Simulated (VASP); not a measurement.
A cell of SrF$_{2}$ (fluorite) near equilibrium:

```xyz
3
Lattice="0.0000 2.8831 2.8831 2.8831 0.0000 2.8831 2.8831 2.8831 0.0000" Properties=species:S:1:pos:R:3 pbc="T T T"
Sr     0.0000     0.0000     0.0000
F      1.4415     1.4415     1.4415
F      4.3246     4.3246     4.3246
```

Level of theory: PBEsol GGA, VASP's PBE PAW potentials (set 64) (plane waves; VASP).

```tsv
run	ΔE (meV/atom)	σxx	σyy	σzz	largest shear component, with its sign (GPa)	largest force (eV/Å)	gap (eV)
as it is	0.0	-0.02	-0.02	-0.02	0.00	0.000	6.85
after one change	26.9	0.77	0.99	0.77	-2.18	0.816	6.76
```
Stress is in GPa, positive when the cell is compressed; gaps are those on the k-mesh, and 0.00 means metallic.

Task: What was changed between the two runs?
(A) atom 3 (F) moved by -0.200 Å along y
(B) uniaxial strain of +2.0 % along x
(C) isotropic strain of -4.0 %
(D) atom 1 (Sr) moved by -0.150 Å along x

Result: A, atom 3 (F) moved by -0.200 Å along y

The compound is SrF2 in the fluorite structure.
